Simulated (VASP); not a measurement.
These are PBE GGA, VASP's PBE PAW potentials (set 64) (plane waves; VASP) values and carry that method's errors.

VASP input:

**POSCAR**
```
Nb(211) slab
1
    2.8653409868     0.0000000000     0.0000000000
    0.0000000000     4.6790822083     0.0000000000
    0.0000000000     0.0000000000    24.4942818285
Nb
7
Direct
  0.4537427883   0.5000000000   0.3429292520
  0.7965378564   0.0000000000   0.3914030738
  0.1511460425   0.5000000000   0.4444418184
  0.5000000000   0.0000000000   0.5000000000
  0.8488539575   0.5000000000   0.5555581816
  0.2034621436   0.0000000000   0.6085969262
  0.5462572117   0.5000000000   0.6570707480
```

**KPOINTS**
```
K-points
0
G
  10 6 1
0 0 0
```

INCAR:
```
! general
SYSTEM =Nb(211) slab
PREC   =Normal
ENCUT  =400
LREAL  =.False.
LASPH  =.True.

! electronic loop
EDIFF  =1E-6
NELM   =100
NELMIN =4
ALGO   =Normal
LMAXMIX=4

! smearing
ISMEAR =1
SIGMA  =0.1

! functional
GGA    =PE

! output
LWAVE  =.False.
LCHARG =.False.
LORBIT =11
LVHAR  =.True.

! other
LDIPOL =.True.
IDIPOL =3
DIPOL  =0.5 0.5 0.5
```

POTCAR, in this order: Nb_sv (PBE.64 set). Program: vasp_std. Read from the step before: WAVECAR.

The run wrote:

File OSZICAR:
```
       N       E                     dE             d eps       ncg     rms          rms(c)
DAV:   1    -0.674901778890E+02   -0.67490E+02   -0.33895E-04  4144   0.923E-02    0.394E-02
DAV:   2    -0.674908672411E+02   -0.68935E-03   -0.54458E-03  4088   0.364E-01    0.134E-01
DAV:   3    -0.674900906322E+02    0.77661E-03   -0.31083E-03  4008   0.284E-01    0.969E-03
DAV:   4    -0.674901014224E+02   -0.10790E-04   -0.11722E-04  3512   0.344E-02    0.310E-03
DAV:   5    -0.674901020202E+02   -0.59774E-06   -0.62398E-06  2816   0.104E-02
   1 F= -.67490102E+02 E0= -.67490726E+02  d E =0.187059E-02
```

**OUTCAR**
```
------------------------ aborting loop because EDIFF is reached ----------------------------------------
  FORCE on cell =-STRESS in cart. coord.  units (eV):
  Direction    XX          YY          ZZ          XY          YZ          ZX
  --------------------------------------------------------------------------------------
  Total       -4.0839962     -1.8559480     -0.5521318      0.0000000      0.0000000      0.3814690
  in kB      -19.9248109     -9.0547132     -2.6937149      0.0000000      0.0000000      1.8610934
  external PRESSURE =     -10.5577463 kB  Pullay stress =       0.0000000 kB
  volume of cell :      328.40
      direct lattice vectors                 reciprocal lattice vectors
     2.865340987  0.000000000  0.000000000     0.348998602  0.000000000  0.000000000
     0.000000000  4.679082208  0.000000000     0.000000000  0.213717126  0.000000000
     0.000000000  0.000000000 24.494281829     0.000000000  0.000000000  0.040825855
 POSITION                                       TOTAL-FORCE (eV/Angst)
 -----------------------------------------------------------------------------------
      1.30013      2.33954      8.39981        -0.072690      0.000000     -0.007811
      2.28235      0.00000      9.58714         0.037676     -0.000000      0.001681
      0.43308      2.33954     10.88628         0.000499     -0.000000     -0.038583
      1.43267      0.00000     12.24714         0.000000     -0.000000      0.000000
      2.43226      2.33954     13.60800        -0.000499     -0.000000      0.038583
      0.58299      0.00000     14.90714        -0.037676      0.000000     -0.001681
      1.56521      2.33954     16.09448         0.072690     -0.000000      0.007811
 -----------------------------------------------------------------------------------
    total drift:                               -0.000000      0.000000     -0.000000
  FREE ENERGIE OF THE ION-ELECTRON SYSTEM (eV)
  ---------------------------------------------------
  free  energy   TOTEN  =       -67.4901020202 eV

  energy  without entropy=      -67.4919726081  energy(sigma->0) =      -67.49072555

 total charge

# of ion       s       p       d       tot
------------------------------------------
    1        2.229   5.925   2.638  10.792
    2        2.219   5.986   2.528  10.733
    3        2.221   6.009   2.534  10.764
    4        2.223   5.994   2.540  10.756
    5        2.221   6.009   2.534  10.764
    6        2.219   5.986   2.528  10.733
    7        2.229   5.925   2.638  10.792
--------------------------------------------------
tot         15.559  41.834  17.941  75.334
```
(Selected blocks of OUTCAR.)

File OUTCAR:
```
 val. band max:        2.0893022509   @ k =   0.2000   0.3333   0.0000

 cond. band min:       2.1130224953   @ k =   0.1000   0.3333   0.0000


 Fermi energy:         2.1118619452

 k-point     1 :       0.0000    0.0000    0.0000
  band No.  band energies     occupation
      1     -52.4419      2.00000
      2     -52.4334      2.00000
      3     -52.2351      2.00000
      4     -52.2093      2.00000
      5     -52.1131      2.00000
      6     -52.0174      2.00000
      7     -51.9942      2.00000
      8     -29.0204      2.00000
      9     -28.9523      2.00000
     10     -28.9277      2.00000
     11     -28.7972      2.00000
     12     -28.6785      2.00000
     13     -28.5662      2.00000
     14     -28.3996      2.00000
     15     -28.2586      2.00000
     16     -28.1095      2.00000
     17     -28.1049      2.00000
     18     -27.9932      2.00000
     19     -27.9275      2.00000
     20     -27.9049      2.00000
     21     -27.8250      2.00000
     22     -27.8105      2.00000
     23     -27.8004      2.00000
     24     -27.7045      2.00000
     25     -27.6662      2.00000
     26     -27.6595      2.00000
     27     -27.6221      2.00000
     28     -27.5477      2.00000
     29      -3.4440      2.00000
     30      -2.3906      2.00000
     31      -1.3404      2.00000
     32      -1.1596      2.00000
     33      -0.6242      2.00000
     34      -0.4079      2.00000
     35      -0.1671      2.00000
     36       0.3714      2.00000
     37       0.7064      2.00000
     38       0.9014      2.00000
     39       0.9321      2.00000
     40       1.1991      2.00000
     41       1.3483      2.00000
     42       1.4249      2.00000
     43       1.5820      2.00000
     44       1.8718      2.00357
     45       1.9622      2.05564
     46       2.0532      1.82750
     47       2.4284     -0.00007
     48       2.4547     -0.00001
     49       2.4820     -0.00000
     50       2.5924     -0.00000
     51       3.2652     -0.00000
...
```

The run did not end as a converged relaxation.

The cell is a thin slab with vacuum, built from Nb (bcc): (211) face.
